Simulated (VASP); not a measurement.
Relaxed, unreconstructed slabs of HfN (rock salt). Level of theory: PBE GGA, VASP's PBE PAW potentials (set 64) (plane waves; VASP 6.6.1).

Slab and bulk use different k-meshes, so the surface energy is good to a few per cent at best.

### Question
Order the faces (110) [20 atoms], (100) [16 atoms] by surface energy, lowest first.

### Answer
(100) [16 atoms] (1.43 J/m²), (110) [20 atoms] (2.67 J/m²)

### Question
And what are their work functions?

### Answer
(110) [20 atoms] 3.72 eV, (100) [16 atoms] 2.24 eV.

Runs of the series that failed, ran out of time, didn't relax or are held back are left out, and each face is given by its thickest slab.

The cell is a thin slab with vacuum, built from HfN (rock salt).
